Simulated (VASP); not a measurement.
## Driving VASP from ASE on GaAs

Aim: repeat a VASP run on GaAs through ASE, from several structure formats, and find the equilibrium volume by several routes. All runs use r2SCAN. The start is a cell from a database of measured crystal structures.

Program: VASP 6.6.1. Level of theory: r2SCAN; plane waves and PAW (Ga_d, As). Results are calculated unless marked as measured.

## Step 1: The starting structure

It takes space group F-43m (No. 216, cubic). Conventional cell: a = 5.654 Å, b = 5.654 Å, c = 5.654 Å, α = 90.00°, β = 90.00°, γ = 90.00°. Nearest to Ga lie 4 As at 2.45 Å. Nearest to As lie 4 Ga at 2.45 Å. Farther neighbours are not listed.

As a file:

```
Ga As
1.0
     0.00000    2.82685    2.82685
     2.82685    0.00000    2.82685
     2.82685    2.82685    0.00000
Ga As
1 1
Cartesian
  0.0000 0.0000 0.0000
  1.4134 1.4134 1.4134
```

## Step 2: Reference run

A single point gives energy, forces and stress at these settings. r2SCAN adds the kinetic-energy density, costs more than a GGA and is run with LASPH.

The input, INCAR:

```
SYSTEM = GaAs
PREC = Accurate
ENCUT = 400
EDIFF = 1E-06
NELM = 100
ISMEAR = -1
SIGMA = 0.05
LREAL = .FALSE.
ALGO = Normal
METAGGA = R2SCAN
LASPH = .TRUE.
NBANDS = 15
LORBIT = 11
LWAVE = .FALSE.
LCHARG = .FALSE.
KPAR = 2
ISIF = 2
```

The input, POSCAR:

```
GaAs
1.0
    0.0000000000      2.8268500000      2.8268500000
    2.8268500000      0.0000000000      2.8268500000
    2.8268500000      2.8268500000      0.0000000000
Ga As
1 1
Direct
    0.0000000000      0.0000000000      0.0000000000
    0.2500000000      0.2500000000      0.2500000000
```

The input, KPOINTS:

```
Automatic mesh
0
Gamma
7 7 7
0 0 0
```

The projector-augmented-wave data sets are Ga_d and As (PBE family, release 64).

Run with:

```sh
$ mpirun -np 2 vasp_std
```

The program printed:

```text
[banner, memory and clock lines left out]
running    2 mpi-ranks, on    1 nodes
 distrk:  each k-point on    1 cores,    2 groups
 distr:  one band on    1 cores,    1 groups

 POSCAR found type information on POSCAR GaAs
 POSCAR found :  2 types and       2 ions
|                                                                             |
|               ----> ADVICE to this user running VASP <----                  |
|                                                                             |
|     You enforced a specific xc type in the INCAR file but a different       |
|     [... a line on the potential file left out ...]
|     I HOPE YOU KNOW WHAT YOU ARE DOING!                                     |
|                                                                             |

 LDA part: xc-table for (None), standard interpolation
 POSCAR, INCAR and KPOINTS ok, starting setup
 FFT: planning ... GRIDC
 FFT: planning ... GRID_SOFT
 FFT: planning ... GRID
 WAVECAR not read
 entering main loop
       N       E                     dE             d eps       ncg     rms          rms(c)
DAV:   1     0.612203836894E+02    0.61220E+02   -0.83216E+03   600   0.148E+03
DAV:   2    -0.225581675044E+02   -0.83779E+02   -0.80223E+02   649   0.305E+02
DAV:   3    -0.290228846636E+02   -0.64647E+01   -0.64455E+01   726   0.695E+01
DAV:   4    -0.291250344202E+02   -0.10215E+00   -0.10214E+00   743   0.982E+00
DAV:   5    -0.291263584184E+02   -0.13240E-02   -0.13240E-02   747   0.101E+00    0.319E+00
DAV:   6    -0.270486258874E+02    0.20777E+01   -0.51640E-01   726   0.138E+01    0.193E+00
DAV:   7    -0.270415389264E+02    0.70870E-02   -0.17174E-01   705   0.357E+00    0.868E-01
DAV:   8    -0.270451233402E+02   -0.35844E-02   -0.82230E-03   761   0.748E-01    0.321E-01
DAV:   9    -0.270455466020E+02   -0.42326E-03   -0.13836E-03   722   0.424E-01    0.473E-02
DAV:  10    -0.270455572343E+02   -0.10632E-04   -0.12227E-04   768   0.794E-02    0.234E-02
DAV:  11    -0.270455537318E+02    0.35025E-05   -0.16353E-05   684   0.288E-02    0.222E-03
DAV:  12    -0.270455533101E+02    0.42172E-06   -0.55476E-07   615   0.114E-02
   1 F= -.27045553E+02 E0= -.27045553E+02  d E =-.530174E-06
```

Elapsed: 21 s, on 2 MPI ranks of Intel Xeon Platinum 8488C (Sapphire Rapids), shared host; peak memory 0.3 GiB.

Lines that name or quote the potential files are left out of all logs, and their timing lines are given in words.

From OUTCAR (step 2):

```text
ion  position               nearest neighbor table
   1  0.000  0.000  0.000-   2 2.45   2 2.45   2 2.45   2 2.45
   2  0.250  0.250  0.250-   1 2.45   1 2.45   1 2.45   1 2.45

  LATTYP: Found a face centered cubic cell.
 ALAT       =     5.6537000000

 Subroutine GETGRP returns: Found 24 space group operations
 (whereof 24 operations were pure point group operations)

The static configuration has the point symmetry T_d .

 Found     20 irreducible k-points:

   k-points           NKPTS =     20   k-points in BZ     NKDIM =     20   number of bands    NBANDS=     15

   dimension x,y,z NGX =    28 NGY =   28 NGZ =   28
   dimension x,y,z NGXF=    56 NGYF=   56 NGZF=   56

   ENCUT  =  400.0 eV  29.40 Ry    5.42 a.u.   6.52  6.52  6.52*2*pi/ulx,y,z

   NELECT =      18.0000    total number of electrons

 k-points in reciprocal lattice and weights: Automatic mesh
   0.00000000  0.00000000  0.00000000       0.003
   0.14285714  0.00000000  0.00000000       0.023
   0.28571429  0.00000000  0.00000000       0.023
   0.42857143  0.00000000  0.00000000       0.023
   0.14285714  0.14285714  0.00000000       0.017
   0.28571429  0.14285714  0.00000000       0.070
   0.42857143  0.14285714  0.00000000       0.070
  -0.42857143  0.14285714  0.00000000       0.070
  -0.28571429  0.14285714  0.00000000       0.070
[...]
-0.42857143  0.42857143  0.14285714       0.070
  -0.28571429  0.42857143  0.14285714       0.070

 average (electrostatic) potential at core
       1 -71.2549       2 -54.9090

 E-fermi :   4.2069

 k-point     1 :       0.0000    0.0000    0.0000
  band No.  band energies     occupation
    ...
      5     -11.4671      2.00000
      6      -9.5291      2.00000
      7       3.6811      1.99995
      8       3.6812      1.99995
      9       3.6812      1.99995
     10       4.6771      0.00016
     11       7.7205      0.00000
     12       7.7206      0.00000
     13       7.7206      0.00000
     14      11.9281      0.00000
    ...

 k-point     2 :       0.1429    0.0000    0.0000
  band No.  band energies     occupation
    ...
      5     -11.4669      2.00000
      6      -9.2789      2.00000
      7       1.4318      2.00000
      8       3.3765      2.00000
      9       3.3765      2.00000
     10       5.6922      0.00000
     11       8.1701      0.00000
     12       8.1702      0.00000
     13       8.4561      0.00000
     14      13.0714      0.00000
    ...

 k-point     3 :       0.2857    0.0000    0.0000
  band No.  band energies     occupation
    ...
      5     -11.4659      2.00000
      6      -8.6016      2.00000
      7      -1.1017      2.00000
      8       2.8601      2.00000
      9       2.8601      2.00000
     10       5.3951      0.00000
     11       8.6958      0.00000
     12       8.6959      0.00000
     13      10.7420      0.00000
     14      13.1479      0.00000
    ...

  Total        0.1126710      0.1126710      0.1126710      0.0000000      0.0000000     -0.0000000
  in kB        3.9956217      3.9956217      3.9956217      0.0000000      0.0000000     -0.0000000
  external PRESSURE =       3.9956217 kB  Pullay stress =       0.0000000 kB

  energy-cutoff  :      400.00
  volume of cell :       45.18
      direct lattice vectors                 reciprocal lattice vectors
     0.000000000  2.826850000  2.826850000    -0.176875321  0.176875321  0.176875321
     2.826850000  0.000000000  2.826850000     0.176875321 -0.176875321  0.176875321
     2.826850000  2.826850000  0.000000000     0.176875321  0.176875321 -0.176875321

 POSITION                                       TOTAL-FORCE (eV/Angst)
 -----------------------------------------------------------------------------------
      0.00000      0.00000      0.00000        -0.000000     -0.000000     -0.000000
      1.41342      1.41342      1.41342         0.000000      0.000000      0.000000
 -----------------------------------------------------------------------------------
    total drift:                               -0.000013     -0.000013     -0.000013

  FREE ENERGIE OF THE ION-ELECTRON SYSTEM (eV)
  ---------------------------------------------------
  free  energy   TOTEN  =       -27.0455533101 eV

  energy  without entropy=      -27.0455527799  energy(sigma->0) =      -27.04555304

 total charge
# of ion       s       p       d       tot
------------------------------------------
    1        0.846   0.796   9.999  11.642
    2        1.203   1.642   0.032   2.877
--------------------------------------------------
tot          2.049   2.438  10.031  14.519

[... 3 further parts left out ...]
```

The gap is read on the k-mesh alone, so it is an upper bound where the band edges lie off the mesh. The PAW data sets were made with PBE, which is usual practice but a small mismatch for other functionals.

This step gave:

```
SCF cycles                     : 12
electrons                      : 18
bands                          : 15
irreducible k-points           : 20
symmetry operations            : 24
free energy (TOTEN)            : -27.05 eV
Fermi energy                   : 4.207 eV
pressure                       : 0.3996 GPa
metallic                       : no
valence top at k               : 0, 0, 0
conduction bottom at k         : 0, 0, 0
least direct gap at k          : 0, 0, 0
gap on the k-mesh              : 0.9959 eV
least direct gap on the k-mesh : 0.9959 eV
```

The pressure is 0.40 GPa and the largest force 0.000 eV/Å.

## Step 3: Total energy, forces and stress (r2SCAN, through ASE)

The single point through ASE, with the structure read from an extended xyz file.

The input, run.py:

```python
import numpy as np
from ase.calculators.vasp import Vasp
from ase.io import read
from ase.dft.bandgap import bandgap

atoms = read('GaAs.xyz')

calc = Vasp(
    xc='r2scan',
    pp='PBE',
    prec='Accurate',
    encut=400,
    ediff=1e-06,
    nelm=100,
    ismear=-1,
    sigma=0.05,
    lreal=False,
    algo='Normal',
    lasph=True,
    nbands=15,
    lorbit=11,
    lwave=False,
    lcharg=False,
    kpar=2,
    isif=2,
    pp_version='64',
    setups={'Ga': '_d', 'As': ''},
    kpts=(7, 7, 7),
    gamma=True,
    txt='vasp.out',
)
atoms.calc = calc

print("energy (eV):", round(atoms.get_potential_energy(), 6))
print("Fermi level (eV):", round(calc.get_fermi_level(), 4))
print("forces (eV/A):")
print(np.round(atoms.get_forces(), 4))
print("stress (GPa, Voigt, tension positive):", np.round(atoms.get_stress() * 160.21766, 3))
gap, p1, p2 = bandgap(calc, direct=False)
print("gap on the mesh (eV):", round(gap, 4))
```

The input, GaAs.xyz:

```xyz
2
Lattice="0.0000000000 2.8268500000 2.8268500000 2.8268500000 0.0000000000 2.8268500000 2.8268500000 2.8268500000 0.0000000000" Properties=species:S:1:pos:R:3 pbc="T T T"
Ga     0.0000000000      0.0000000000      0.0000000000
As     1.4134250000      1.4134250000      1.4134250000
```

Run with:

```sh
$ export ASE_VASP_COMMAND="mpirun -np 2 vasp_std"
$ python run.py
```

The program printed:

```text
energy (eV): -27.045553
Fermi level (eV): 4.2069
forces (eV/A):
[[-0. -0. -0.]
 [ 0.  0.  0.]]
stress (GPa, Voigt, tension positive): [-0.4 -0.4 -0.4 -0.   0.   0. ]
gap on the mesh (eV): 0.9959
```

The job ended after 21 s (2 MPI ranks; peak memory 0.3 GiB).

The INCAR that ASE wrote:

```
ENCUT = 400.000000
SIGMA = 0.050000
EDIFF = 1.00e-06
ALGO = Normal
METAGGA = R2SCAN
PREC = Accurate
ISIF = 2
ISMEAR = -1
KPAR = 2
LORBIT = 11
NBANDS = 15
NELM = 100
LASPH = .TRUE.
LCHARG = .FALSE.
LWAVE = .FALSE.
LREAL = .FALSE.
```

The KPOINTS that ASE wrote:

```
KPOINTS created by Atomic Simulation Environment
0
Gamma
7 7 7
0 0 0
```

VASP's own log, vasp.out:

```text
[banner, memory and clock lines left out]
running    2 mpi-ranks, on    1 nodes
 distrk:  each k-point on    1 cores,    2 groups
 distr:  one band on    1 cores,    1 groups

 POSCAR found type information on POSCAR GaAs
 POSCAR found :  2 types and       2 ions
 [... a notice as in an earlier step ...]

 LDA part: xc-table for (None), standard interpolation
 POSCAR, INCAR and KPOINTS ok, starting setup
 FFT: planning ... GRIDC
 FFT: planning ... GRID_SOFT
 FFT: planning ... GRID
 WAVECAR not read
 entering main loop
       N       E                     dE             d eps       ncg     rms          rms(c)
[... 12 cycles as in an earlier step ...]
   1 F= -.27045553E+02 E0= -.27045553E+02  d E =-.530174E-06
```

Parts of OUTCAR (step 3):

```text
The static configuration has the point symmetry T_d .

 Found     20 irreducible k-points:

   NELECT =      18.0000    total number of electrons

 E-fermi :   4.2069

[... 19 parts as in an earlier step ...]

[... 1 further part left out ...]
```

The energy equals that of the run typed by hand within 0.01 meV an atom.

(Continued in part 2 of 3.)

[Lines on the potential files, build, host, timing and source positions are cut from VASP's logs without a mark.]

[Logs are printed without paths, hosts, clocks, repeated set-up lines and the standing remarks that a program may print on its own settings, such as how far it seeks lower states.]

[Hosts, paths, dates, database ids (printed as entryN), source tags and the programs' standing remarks are cut or masked in the printed files.]

[A measured line is paired with the nearest computed mode of its activity, which favours agreement.]

[In band tables of VASP the shares of atoms and orbitals are scaled to a sum of 1 inside the atoms' spheres.]
